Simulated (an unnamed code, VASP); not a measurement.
# Cross-check of PtSe2 between VASP and the unnamed code

Wanted: the spread between two codes on one cell, functional and k mesh. The cell is taken from a series of runs on this material, whose earlier steps may have relaxed, scaled, displaced or heated it; both programs get it as it stands.

Main program and level: unnamed code; plane waves, with VASP 6.6.1 beside it; PBE.

### Step 1. The starting structure

The cell holds 3 atoms: 1 Pt and 2 Se. Cell: a = 3.636 Å, b = 3.720 Å, c = 29.927 Å, α = 90.0°, β = 90.0°, γ = 119.3°. Vacuum lies along c.

### Step 2. The unnamed code: zone-centre phonons, PBE, pair 1

The unnamed code runs on its PAW soft_1 files.

Second derivatives magnify differences that forces hide, and they need a tight electronic threshold.

Input file input.yaml:

```yaml
crystal:
  lattice:
    - [3.6357108129, 0.0, 0.0]
    - [-1.8178554064, 3.2459978606, 0.0]
    - [0.0, 0.0, 29.9272]
  atoms:
    - { symbol: Pt, position: [0.0, 0.0, 0.3341441899] }
    - { symbol: Se, position: [0.329937302, 0.659874604, 0.3789153276] }
    - { symbol: Se, position: [0.670062698, 0.340125396, 0.2893730522] }
  periodic: [true, true, false]
kpoints:
  mp_grid: { grid: [9, 9, 1] }
hamiltonian:
  xc: pbe
  pseudopotentials: { kind: paw, paw: { folder: soft_1 } }
scf:
  occupations: { method: fixed }
output:
  eigenvalues: true
phonons:
  method: dfpt
```

On the command line:

```console
> dft run input.yaml --threads 4 --pin off --max-ram 16384MiB --backend cpu --events-out ev --progress --plain --runs-dir out
```

Numbers of over 12 decimals in the logs are rounded to 6 here.

What it wrote:

```text
Warning: crystal.symmetry: narrowed to the stabiliser of the run's FFT grids — unitary ops 4 → 2. A phonons.method: dfpt run fills in the rows of the dynamical matrix that it does not solve by its symmetry operations, which is exact only for operations that map its FFT grids onto themselves: filled in by any other, the frequencies could depend on the order in which like atoms are typed, or, by more than the grids' own error, on where the crystal sits among the grids' points. Excluded: 2 operations. The run can therefore solve more perturbations, solve them on more k-points, or both, and cost more. [rest of the remark cut]
Engine: dft, aarch64-unknown-linux-gnu
Pseudopotentials: kind: paw
Pseudopotential: Pt, paw, valence charge 18, recommended cutoff 420 eV (normal), soft_1/Pt.paw
Pseudopotential: Se, paw, valence charge 16, recommended cutoff 420 eV (normal), soft_1/Se.paw
Functional definition: PBE
  parameter kappa = 0.804
  parameter beta = 0.066725
  exchange = pbe_x(kappa = kappa, mu = beta*pi^2/3)
  correlation = pbe_c(beta = beta)
Crystal: 3 atoms, lattice volume = 353.186 Å³
Basis set: ecut = 420 eV, 6905 PW (Γ), exchange–correlation on 50×50×432 points (8 copies of the dense FFT grid, shifted against one another)
Bands: 30, of which v1, the nominal top of the filled ones, is band 25 counted from 1 (24 counted from 0)
Symmetry: 4 space group operations
k-points: 25 of 81 (irreducible under 2 space group operations, time reversal used)
Non-local potential: Pt, projectors of the file, l = 0: 3, l = 1: 2, l = 2: 2, l = 3: 1
Non-local potential: Se, projectors of the file, l = 0: 2, l = 1: 2, l = 2: 3, l = 3: 1
PAW form: soft (Blöchl's): semilocal exchange-correlation on the pseudo side does not see the compensation charge
PAW one-centre angular grid: Pt, 590 points (default); XC on 64 Gauss nodes
PAW one-centre angular grid: Se, 590 points (default); XC on 64 Gauss nodes
Initial density: superposition of atomic densities (neutral atoms: chi_scale 0, normalization atom)
Initial wavefunctions: pseudopotential atomic-orbital guess
Functional: x = pbe(κ = 0.804, μ = 0.219515), c = pbe(β = 0.066725)
SCF iter   1: F=—  HF=-23464.856737 eV  |F-HF|=—  |Δ(HF+E_count)|=         —  Δρ=3.40e-2  dr2=4.45e0  ethr=3.10e-3  ⟨swp⟩=6.2  Hψ=3135  notcnv=0  defer=74
preconditioner: auto → Resta (q_TF=auto, 1.970 Å⁻¹)  ε∞=2.0  [insulator: Δε(μ)=1.558 eV  Ē_g=9.327 eV  n_scr=24 (ndim 8)  ℏωp=9.3 eV  f_vac=0.785  ε∞_Penn≈2.0  vacuum switching on, ρ_ref=6.3e-3 e/Å³]
SCF iter   2: F=—  HF=-23464.670606 eV  |F-HF|=—  |Δ(HF+E_count)|=   1.86e-1  Δρ=2.12e-2  dr2=3.28e0  ethr=3.10e-3  ⟨swp⟩=4.3  Hψ=2084  notcnv=0  defer=75
SCF iter   3: F=—  HF=-23464.061869 eV  |F-HF|=—  |Δ(HF+E_count)|=   6.09e-1  Δρ=8.23e-3  dr2=9.40e-2  ethr=3.10e-3  ⟨swp⟩=3.0  Hψ=1470  notcnv=0  defer=75
SCF iter   4: F=—  HF=-23464.045979 eV  |F-HF|=—  |Δ(HF+E_count)|=   1.59e-2  Δρ=7.27e-4  dr2=8.35e-4  ethr=1.88e-4  ⟨swp⟩=3.1  Hψ=1493  notcnv=0  defer=75
SCF iter   5: F=—  HF=-23464.045947 eV  |F-HF|=—  |Δ(HF+E_count)|=   3.25e-5  Δρ=2.24e-4  dr2=1.46e-4  ethr=1.67e-6  ⟨swp⟩=3.7  Hψ=1692  notcnv=0  defer=75
SCF iter   6: F=—  HF=-23464.046005 eV  |F-HF|=—  |Δ(HF+E_count)|=   5.78e-5  Δρ=7.39e-5  dr2=2.25e-5  ethr=2.92e-7  ⟨swp⟩=4.0  Hψ=1858  notcnv=0  defer=75
SCF iter   7: F=—  HF=-23464.046005 eV  |F-HF|=—  |Δ(HF+E_count)|=   7.84e-7  Δρ=1.91e-5  dr2=1.61e-6  ethr=4.51e-8  ⟨swp⟩=2.6  Hψ=1380  notcnv=0  defer=75
SCF iter   8: F=—  HF=-23464.046105 eV  |F-HF|=—  |Δ(HF+E_count)|=   9.98e-5  Δρ=5.34e-6  dr2=6.65e-8  ethr=3.22e-9  ⟨swp⟩=3.1  Hψ=1673  notcnv=0  defer=75
SCF iter   9: F=—  HF=-23464.046105 eV  |F-HF|=—  |Δ(HF+E_count)|=   1.19e-7  Δρ=2.27e-6  dr2=2.35e-8  ethr=1.33e-10  ⟨swp⟩=3.5  Hψ=1653  notcnv=0  defer=75
SCF iter  10: F=—  HF=-23464.046105 eV  |F-HF|=—  |Δ(HF+E_count)|=   1.64e-9  Δρ=2.36e-7  dr2=1.49e-10  ethr=4.69e-11  ⟨swp⟩=3.2  Hψ=1334  notcnv=0  defer=75
SCF iter  11: F=-23464.046105 eV  HF=-23464.046105 eV  |F-HF|=7.28e-11  |Δ(HF+E_count)|=   1.34e-9  Δρ=5.67e-8  dr2=1.56e-11  ethr=1.00e-12  ⟨swp⟩=27.1  Hψ=7487  notcnv=0
SCF 1 converged in 11 iterations: F = -23464.046105 eV  dr2 = 1.56e-11
  greatest PAW one-centre occupation: 1.000 electrons in one spin orbital (limit 2), on the Pt atom at site 0 (counted from 0), in its partial waves of l = 0
DFPT response loops at Γ: preconditioner auto → none (the input reference at scf.mixing.eps_inf says where Resta's filter doesn't serve); β = 0.50; Broyden in place of MSR1
SCF converged after 11 iterations
Free energy (F): -23464.046105 eV
Harris-Foulkes:  -23464.046105 eV  (|F-HF|=7.28e-11)
Internal energy: -23464.046105 eV  (E = F + TS)
E sigma→0 (E₀):  -23464.046105 eV
Fermi energy:    -5.489516 eV
--- Per-component energies (eV) ---
  E_band       = -1846.362677
  E_kinetic    = 816.451305
  E_local      = -124674.599999  (includes V_loc(G=0)·N_el)
  E_nonlocal   = -504.480811
  E_hartree    = 61831.420771
  E_xc         = -402.115149
  E_vxc        = -451.556548  (∫ρ·V_xc dr)
  E_paw        = -13744.466745  (= ΣΔE_a)
  E_vpaw       = -695.018285  (= ΣTr[D̂ρ^β])
  E_aug_tail   = 0.000376  (compensation charges beyond the density's cutoff)
  E_ewald      = 53213.744147
  E_smearing   = -0.000000  (= −TS)
  E_closure    = 0.000000  (closes the sum)
  Σ components = -23464.046105   (vs F -23464.046105, Δ=0.00e0)
--- Band table (eV; the first three rows and the last of 25) ---
  k-point 0: bands = [... 21 lower, -6.9858, -6.3600, -5.7145, -5.4895, -2.6931, -2.6732, -1.1405 (-1.1405°), -0.4285, ... 1 higher]
  k-point 1: bands = [... 21 lower, -7.3916, -6.1694, -5.7736, -5.4951, -3.4894, -2.8483, -0.7269 (-0.7272°), -0.2411, ... 1 higher]
  k-point 2: bands = [... 21 lower, -7.8990, -6.0847, -6.0043, -5.7171, -4.3014, -3.0559, -0.0190 (-0.0197°), 0.1409, ... 1 higher]
  k-point 24: bands = [... 21 lower, -7.6922, -7.3858, -6.9175, -5.9209, -4.2077, -3.3406, 0.3238 (0.3239°), 0.9889, ... 1 higher]
  ° read free of the cell's end (the report's vacuum.weakly_bound_levels)
--- Phonons (Γ-DFPT): 9 representative perturbations + reference, on 25 of 81 k-points (Σ response iterations 38) ---
  ASR residual: 1.623e-4 → 0.000e0 eV/Å²; symmetrization residual: 2.283e-5 eV/Å²
  The last average, over the group as it would stand without the narrowing to the FFT grids, took up to 3.970e-6 eV/Å² of the zone centre's force constants
  ASR residual per site (eV/Å²): 1.62e-4 7.56e-5 8.87e-5
  Γ frequencies (cm⁻¹): 0.00 0.00 0.00 170.18 172.81 199.98 218.13 223.38 223.89
  non-analytic LO–TO correction: not included (Born effective charges unavailable; polar crystals: no LO–TO splitting at Γ)
```

Run time: 68 s. Hardware: 4 threads of Arm Neoverse V2, shared host; peak memory 1.3 GiB.

[end of part 1 of 3]

[Lines on the potential files, build, host, timing and source positions are cut from VASP's logs without a mark.]

[Logs are printed without paths, hosts, clocks, repeated set-up lines and the standing remarks that a program may print on its own settings, such as how far it seeks lower states.]

[Hosts, paths, dates, database ids (printed as entryN), source tags and the programs' standing remarks are cut or masked in the printed files.]

[VASP runs that did not converge can be left out without a line of their own.]
